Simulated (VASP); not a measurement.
```yaml
crystal:
  lattice:
    - [-1.64206, 1.63416, 3.98429]
    - [1.64206, -1.63416, 3.98429]
    - [1.64206, 1.63416, -3.98429]
  atoms:
    - { symbol: Si, position: [0.66500, 0.66500, 0.00000] }
    - { symbol: Si, position: [0.33500, 0.33500, 0.00000] }
    - { symbol: Mo, position: [0.00000, 0.00894, 0.00894] }
```

The base run (VASP): PBE GGA, plane waves, VASP's PBE PAW potentials (set 64). Numerical set-up: 400 eV cut-off, 12×12×12 Γ-centred mesh, first-order Methfessel-Paxton smearing of 0.10 eV, potentials Si Mo_sv.

One setting is varied; ΔE counts from the most expensive setting. The base run took about 70 core-seconds. The timings are rough (shared machines, no repeats); factors under 2 mean little.

The pressure holds a Pulay error that falls with the cut-off, as the column shows.

```tsv
setting	cost over the base run	electronic steps	ΔE (meV/atom)	pressure (GPa)
ENCUT = 150	about 1/4	13	1120.3	-200.04
ENCUT = 200	about 1/3	13	107.3	-36.86
ENCUT = 250	about 1/3	13	13.9	-10.65
ENCUT = 350	within a factor of 2	13	2.3	-9.40
base run	reference	13	1.0	-9.14
ENCUT = 500	within a factor of 2	13	0.1	-8.76
ENCUT = 700	about 3 times	13	0.0	-8.75
```

Left out are runs that failed, have no time on record or changed the cell.

The compound is MoSi2 in the MoSi2 type structure. The cell was not relaxed at this level, it is distorted from the ideal structure.
